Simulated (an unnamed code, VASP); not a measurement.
# BeCo3B: VASP beside the unnamed code, part 2 of 2

One calculation is typed for both programs; each brings its own data sets. How far apart do they land? The cell is taken from a series of runs on this material, whose earlier steps may have relaxed, scaled, displaced or heated it; both programs get it as it stands.

VASP 6.6.1 and the unnamed code.

So far: The starting structure; VASP: relaxation of cell and atoms, PBE.

### 3. The unnamed code: relaxation of cell and atoms, PBE

Level of this step: the unnamed code beside VASP: Kohn-Sham DFT, plane waves, PBE (unnamed code).

The unnamed code runs on its PAW soft_1 files.

The same cell, functional, mesh and smearing now go to the unnamed code, which takes its cutoff from its data sets.

The input, input.yaml:

```yaml
crystal:
  lattice:
    - [3.364, 0.0, 0.0]
    - [0.0, 3.364, 0.0]
    - [0.0, 0.0, 3.364]
  atoms:
    - { symbol: Co, position: [0.5, 0.5, 0.0], spin: 2.0 }
    - { symbol: Co, position: [0.5, 0.0, 0.5], spin: 2.0 }
    - { symbol: Co, position: [0.0, 0.5, 0.5], spin: 2.0 }
    - { symbol: B, position: [0.5, 0.5, 0.5] }
    - { symbol: Be, position: [0.0, 0.0, 0.0] }
magnetization:
  spin_polarized: true
kpoints:
  mp_grid: { grid: [8, 8, 8] }
scf:
  occupations: { method: fermi_dirac, width: 0.05 }
hamiltonian:
  xc: pbe
  pseudopotentials: { kind: paw, paw: { folder: soft_1 } }
relax:
  f_tol: 0.015
  max_steps: 70
  cell: {}
output:
  forces: true
  stress: true
```

The run is started by

```
$ dft run input.yaml --threads 4 --pin off --max-ram 8192MiB --backend cpu --events-out ev --progress --plain --runs-dir out
```

Numbers of over 12 decimals in the logs are rounded to 6 here.

Output:

```text
Engine: dft, aarch64-unknown-linux-gnu
Pseudopotentials: kind: paw
Pseudopotential: Co, paw, valence charge 17, recommended cutoff 420 eV (normal), soft_1/Co.paw
Pseudopotential: B, paw, valence charge 3, recommended cutoff 420 eV (normal), soft_1/B.paw
Pseudopotential: Be, paw, valence charge 2, recommended cutoff 420 eV (normal), soft_1/Be.paw
Functional definition: PBE
  parameter kappa = 0.804
  parameter beta = 0.066725
  exchange = pbe_x(kappa = kappa, mu = beta*pi^2/3)
  correlation = pbe_c(beta = beta)
Crystal: 5 atoms, lattice volume = 38.069 Å³
Basis set: ecut = 420 eV, 739 PW (Γ), exchange–correlation on 48×48×48 points (8 copies of the dense FFT grid, shifted against one another)
Bands: 38, of which v1, the nominal top of the filled ones, is band 28 counted from 1 (27 counted from 0)
Symmetry: 48 space group operations
Space group: Pm-3m (ITA 221), of the structure as read, at distance tolerance 3.4e-5 Å
Magnetic group: BNS 221.92 (UNI 1594), of the structure as read, at distance tolerance 3.4e-5 Å
k-points: 35 of 512
Non-local potential: Co, projectors of the file, l = 0: 3, l = 1: 2, l = 2: 3, l = 3: 1
Non-local potential: B, projectors of the file, l = 0: 2, l = 1: 2, l = 2: 1
Non-local potential: Be, projectors of the file, l = 0: 2, l = 1: 2, l = 2: 1
PAW form: soft (Blöchl's): semilocal exchange-correlation on the pseudo side does not see the compensation charge
PAW one-centre angular grid: Co, 590 points (default); XC on 64 Gauss nodes
PAW one-centre angular grid: B, 110 points (default); XC on 64 Gauss nodes
PAW one-centre angular grid: Be, 110 points (default); XC on 64 Gauss nodes
Initial density: superposition of atomic densities (chi_scale 0.1, normalization cell)
Starting moments: Σ|m| = 6 μB on 3 of 5 sites
Initial wavefunctions: pseudopotential atomic-orbital guess
Functional: x = pbe(κ = 0.804, μ = 0.219515), c = pbe(β = 0.066725)
SCF iter   1: F=—  HF=-15623.429910 eV  |F-HF|=—  |Δ(HF+E_count)|=         —  Δρ=1.43e-1 (↑1.43e-1 ↓1.14e-1)  dr2=2.17e1  dr2_m=4.57e-1  M=4.473 μB ∫|m|=4.932 μB  β_m=0.30  ethr=3.10e-3  ⟨swp⟩=6.8  Hψ=10705  notcnv=0  defer=3
Mixer restart at iter 1: flushing history
preconditioner: auto → Kerker (q_TF=auto, 2.910 Å⁻¹)  [metal: Δε(μ)=0.005 eV  Ē_g=10.523 eV  σ=0.050 eV  W_gap=0.02  n_scr=18 (ndim 8)  ℏωp=34.0 eV  f_vac=0.000  D(μ)=4.12/eV (n_scr^D=56)]
spin=Collinear: Kerker preconditioning applied to the charge; magnetization (m = ρ↑ − ρ↓) channel mixes plain (no charge-response kernel on spin).
SCF iter   2: F=—  HF=-15616.947659 eV  |F-HF|=—  |Δ(HF+E_count)|=    6.48e0  Δρ=6.26e-2 (↑5.43e-2 ↓6.26e-2)  dr2=4.73e0  dr2_m=4.69e-1  M=4.082 μB ∫|m|=4.595 μB  β_m=0.36  ethr=3.10e-3  ⟨swp⟩=3.1  Hψ=5825  notcnv=0  defer=205
SCF iter   3: F=—  HF=-15619.173247 eV  |F-HF|=—  |Δ(HF+E_count)|=    2.23e0  Δρ=6.89e-2 (↑3.39e-2 ↓6.89e-2)  dr2=1.90e0  dr2_m=6.74e-1  M=3.504 μB ∫|m|=4.089 μB  β_m=0.39  ethr=3.10e-3  ⟨swp⟩=2.5  Hψ=3904  notcnv=0  defer=193
SCF iter   4: F=—  HF=-15621.678294 eV  |F-HF|=—  |Δ(HF+E_count)|=    2.51e0  Δρ=7.41e-2 (↑2.56e-2 ↓7.41e-2)  dr2=1.23e0  dr2_m=7.61e-1  M=2.666 μB ∫|m|=3.334 μB  β_m=0.26  ethr=3.10e-3  ⟨swp⟩=2.3  Hψ=3246  notcnv=0  defer=193
SCF iter   5: F=—  HF=-15623.118430 eV  |F-HF|=—  |Δ(HF+E_count)|=    1.44e0  Δρ=3.79e-2 (↑3.79e-2 ↓1.73e-2)  dr2=4.42e-1  dr2_m=2.06e-1  M=2.112 μB ∫|m|=2.645 μB  β_m=0.62  ethr=2.19e-3  ⟨swp⟩=3.1  Hψ=4868  notcnv=0  defer=188
SCF iter   6: F=—  HF=-15623.379885 eV  |F-HF|=—  |Δ(HF+E_count)|=   2.61e-1  Δρ=1.05e-2 (↑1.05e-2 ↓4.18e-3)  dr2=2.15e-2  dr2_m=1.67e-2  M=1.538 μB ∫|m|=1.848 μB  β_m=0.75  ethr=7.89e-4  ⟨swp⟩=2.4  Hψ=3893  notcnv=0  defer=188
SCF iter   7: F=—  HF=-15623.617460 eV  |F-HF|=—  |Δ(HF+E_count)|=         —  Δρ=6.87e-2 (↑6.87e-2 ↓6.58e-2)  dr2=7.05e-3  dr2_m=1.57e0  M=0.176 μB ∫|m|=0.331 μB  β_m=1.00  ethr=3.84e-5  ⟨swp⟩=2.2  Hψ=4100  notcnv=0  defer=190
Mixer restart at iter 7: flushing history
SCF iter   8: F=—  HF=-15623.444752 eV  |F-HF|=—  |Δ(HF+E_count)|=   1.73e-1  Δρ=1.17e-2 (↑4.06e-3 ↓1.17e-2)  dr2=1.30e-2  dr2_m=2.13e-2  M=0.091 μB ∫|m|=0.141 μB  β_m=0.75  ethr=8.93e-5  ⟨swp⟩=2.6  Hψ=4672  notcnv=0  defer=190
SCF iter   9: F=—  HF=-15623.447251 eV  |F-HF|=—  |Δ(HF+E_count)|=   2.50e-3  Δρ=9.23e-3 (↑9.23e-3 ↓1.34e-3)  dr2=1.61e-2  dr2_m=8.23e-3  M=0.048 μB ∫|m|=0.075 μB  β_m=0.82  ethr=2.32e-5  ⟨swp⟩=2.9  Hψ=5545  notcnv=0  defer=192
SCF iter  10: F=—  HF=-15623.449260 eV  |F-HF|=—  |Δ(HF+E_count)|=   2.01e-3  Δρ=7.93e-3 (↑2.87e-3 ↓7.93e-3)  dr2=2.41e-2  dr2_m=2.42e-3  M=0.027 μB ∫|m|=0.042 μB  β_m=0.72  ethr=2.32e-5  ⟨swp⟩=3.0  Hψ=5462  notcnv=0  defer=190
SCF iter  11: F=—  HF=-15623.440872 eV  |F-HF|=—  |Δ(HF+E_count)|=   8.39e-3  Δρ=2.06e-4 (↑1.53e-4 ↓2.06e-4)  dr2=9.26e-6  dr2_m=5.80e-6  M=-0.003 μB ∫|m|=0.006 μB  β_m=0.86  ethr=2.32e-5  ⟨swp⟩=2.4  Hψ=4655  notcnv=0  defer=191
[...]
SCF iter   4: F=—  HF=-15626.713478 eV  |F-HF|=—  |Δ(HF+E_count)|=   5.31e-4  Δρ=2.65e-4 (↑1.41e-4 ↓2.65e-4)  dr2=5.40e-5  dr2_m=6.32e-6  M=-2.058 μB ∫|m|=2.598 μB  β_m=0.60  ethr=5.48e-8  ⟨swp⟩=2.0  Hψ=4241  notcnv=0
SCF iter   5: F=—  HF=-15626.713597 eV  |F-HF|=—  |Δ(HF+E_count)|=   1.20e-4  Δρ=1.16e-4 (↑1.16e-4 ↓9.74e-5)  dr2=1.69e-5  dr2_m=1.73e-7  M=-2.058 μB ∫|m|=2.599 μB  β_m=0.69  ethr=5.48e-8  ⟨swp⟩=2.0  Hψ=3774  notcnv=0
SCF iter   6: F=—  HF=-15626.713636 eV  |F-HF|=—  |Δ(HF+E_count)|=   3.85e-5  Δρ=6.43e-5 (↑6.43e-5 ↓2.95e-5)  dr2=3.47e-6  dr2_m=1.81e-7  M=-2.059 μB ∫|m|=2.599 μB  β_m=0.85  ethr=3.02e-8  ⟨swp⟩=2.0  Hψ=3799  notcnv=0
SCF iter   7: F=—  HF=-15626.713648 eV  |F-HF|=—  |Δ(HF+E_count)|=   1.25e-5  Δρ=1.92e-5 (↑1.92e-5 ↓1.27e-5)  dr2=3.80e-7  dr2_m=9.43e-9  M=-2.059 μB ∫|m|=2.600 μB  β_m=0.92  ethr=6.19e-9  ⟨swp⟩=2.2  Hψ=4511  notcnv=0
SCF iter   8: F=-15626.713649 eV  HF=-15626.713649 eV  |F-HF|=3.41e-7  |Δ(HF+E_count)|=   7.51e-7  Δρ=1.73e-5 (↑1.73e-5 ↓1.48e-5)  dr2=4.03e-7  dr2_m=1.23e-9  M=-2.059 μB ∫|m|=2.600 μB  ethr=6.79e-10  ⟨swp⟩=2.4  Hψ=9657  notcnv=0
SCF 8 converged in 8 iterations: F = -15626.713649 eV  dr2 = 4.03e-7
relax step   8: F+E_penalty+E_count = -15626.71364863 eV  Δ(F+E_penalty+E_count) = -2.713e-3 eV  max|allowed force component| = 1.682e-28 eV/Å  Δτ_max = 0.0000 Å  P = +0.257 GPa  Ω = 51.092 Å³  energy of the carried Pulay correction = -3.684e-4 eV  (8 SCF iters, dr2 threshold 5.00e-7 eV, accepted)
[...]
relax step   9: F+E_penalty+E_count = -15626.71364441 eV  Δ(F+E_penalty+E_count) = +4.217e-6 eV  max|allowed force component| = 1.179e-28 eV/Å  Δτ_max = 0.0000 Å  P = -0.001 GPa  Ω = 51.160 Å³  energy of the carried Pulay correction = -4.264e-4 eV  (7 SCF iters, dr2 threshold 1.65e-7 eV, accepted)
[...]
relax step  10: F+E_penalty+E_count = -15626.71405207 eV  Δ(F+E_penalty+E_count) = -4.077e-4 eV  max|allowed force component| = 8.004e-29 eV/Å  Δτ_max = 0.0000 Å  P = -0.008 GPa  Ω = 51.160 Å³  stress off target by 8.20e-3 GPa  SCF on the basis re-selected at this cell (its energy is not comparable with the rows above)  (8 SCF iters)
basis re-selected at this cell: Δ(F+E_penalty+E_count) = -4.077e-4 eV, ΔP = -0.007 GPa vs the last step (what re-selecting the basis moved, of the pressure what is left beyond the Pulay correction that the steps carried, after the strain that the cell walked since its last selection, with what the two solves' SCF thresholds leave and, on support functions, any second-order correction that the steps lacked; it is no m [...]
SCF converged after 8 iterations
Magnetization: -2.0603 μB (26.9698 up, 29.0302 down)
Absolute magnetization: 2.6023 μB (∫|ρ↑−ρ↓|, with the PAW one-centre terms)
Spin contamination: 0.0394 ħ² per cell (⟨S²⟩ above its minimum at these occupations)
Per-site moments (μB) at R_I (Å): [(-0.724864, 0.765662), (-0.724864, 0.765662), (-0.724864, 0.765662), (0.059864, 0.765662), (0.071187, 1.082810)]
Free energy (F): -15626.714052 eV
Harris-Foulkes:  -15626.714052 eV  (|F-HF|=1.09e-11)
Internal energy: -15626.669881 eV  (E = F + TS)
E sigma→0 (E₀):  -15626.691966 eV
Entropy (-TS):   -0.044171 eV (-8.834 meV/atom)
Fermi energy:    13.866890 eV
--- Per-component energies (eV) ---
  E_band       = -926.749564
  E_kinetic    = 948.973753
  E_local      = -10101.203719  (includes V_loc(G=0)·N_el)
  E_nonlocal   = 1321.143860
  E_hartree    = 4499.226674
  E_xc         = -329.894682
  E_vxc        = -415.424900  (∫ρ·V_xc dr)
  E_paw        = -4857.362380  (= ΣΔE_a)
  E_vpaw       = -1678.692140  (= ΣTr[D̂ρ^β])
  E_aug_tail   = -0.000028  (compensation charges beyond the density's cutoff)
  E_ewald      = -7107.553359
  E_smearing   = -0.044171  (= −TS)
  E_closure    = 0.000000  (closes the sum)
  Σ components = -15626.714052   (vs F -15626.714052, Δ=0.00e0)
--- Forces (eV/Å), atoms counted from 1 ---
  atom   1  Co    -0.00000000    -0.00000000    -0.00000000
  atom   2  Co    -0.00000000     0.00000000    -0.00000000
  atom   3  Co    -0.00000000     0.00000000    -0.00000000
  atom   4  B      0.00000000     0.00000000    -0.00000000
  atom   5  Be    -0.00000000     0.00000000    -0.00000000
  max |Σ_I F_I| component: 2.73e-28 eV/Å
--- Stress (GPa, compression-positive) ---
       -0.008203      -0.000000       0.000000
       -0.000000      -0.008203      -0.000000
        0.000000      -0.000000      -0.008203
  P = ⅓ Tr σ = -0.0082 GPa (-0.082 kbar)
--- Relaxed structure (8 steps of the walk, 8 accepted, 2 SCFs on fresh bases) ---
  F+E_penalty+E_count = -15626.71405207 eV   max|allowed force component| = 8.004e-29 eV/Å   (the final SCF, on the basis selected at the relaxed cell)
  cell:  # Å, volume = 51.1599 Å³
    - [3.712302, 0, 0]
    - [0, 3.712302, 0]
    - [0, 0, 3.712302]
  atoms:
    - { symbol: Co, position: [0.500000, 0.500000, 0] }
    - { symbol: Co, position: [0.500000, 0, 0.500000] }
    - { symbol: Co, position: [0, 0.500000, 0.500000] }
    - { symbol: B, position: [0.500000, 0.500000, 0.500000] }
    - { symbol: Be, position: [0, 0, 0] }
```

It took 19 s on 4 threads of Arm Neoverse V2, shared host; peak memory 0.43 GiB.

### 4. Comparison

Known differences besides the potentials themselves: the data sets hold 56 valence electrons in the unnamed code (on its PAW soft_1 files) and 32 in VASP; the cutoff is 420 eV in the unnamed code and 600 eV in VASP; the unnamed code adds a Pulay correction to the stress that steers its cell, VASP none; site moments are counted in spheres of each program's own size. Total energies have different zeros and are not compared.

Compared:

| quantity | unnamed code | VASP | difference |
| --- | --- | --- | --- |
| volume (Å³) | 51.16 | 50.68 | +0.95 % |
| edge a after relaxation, in the typed setting (Å) | 3.712 | 3.701 | +0.32 % |
| total moment (μB) | 2.06 | 0.00 | +2.06 |
| moment on Co1 (μB) | 0.72 | 0.00 | +0.72 |
| moment on Co2 (μB) | 0.72 | 0.00 | +0.72 |
| moment on Co3 (μB) | 0.72 | 0.00 | +0.72 |
| moment on B4 (μB) | -0.06 | 0.00 | -0.06 |
| moment on Be5 (μB) | -0.07 | 0.00 | -0.07 |

Without spin-orbit coupling the overall direction of the spins is arbitrary; the signs of the unnamed code's moments are turned here to match VASP's. The two runs ended with unlike total or site moments, perhaps in different magnetic states: the unnamed code left the typed order; the other differences may follow from that, so they don't measure the programs' precision.

### 5. Outcome

```
difference in total moment (relaxation of cell and atoms, PBE) : 2.1 μB
```

In words: The difference in total moment is 2.1 μB (relaxation of cell and atoms, PBE). The data sets hold unlike numbers of valence electrons (56 in the unnamed code and 32 in VASP), so part of the differences may come from the potentials. The relaxation of cell and atoms, PBE pair compares unlike magnetic states, so its differences don't measure the programs. The runs of the relaxation of cell and atoms, PBE pair ended with unlike moments, so it says little about numerical agreement. What causes the difference of the relaxation of cell and atoms, PBE pair stays open here. How closely two codes agree says nothing of how well the functional describes the real material.

[Lines on the potential files, build, host, timing and source positions are cut from VASP's logs without a mark.]

[Logs are printed without paths, hosts, clocks, repeated set-up lines and the standing remarks that a program may print on its own settings, such as how far it seeks lower states.]

[Hosts, paths, dates, database ids (printed as entryN), source tags and the programs' standing remarks are cut or masked in the printed files.]

[VASP runs that did not converge can be left out without a line of their own.]
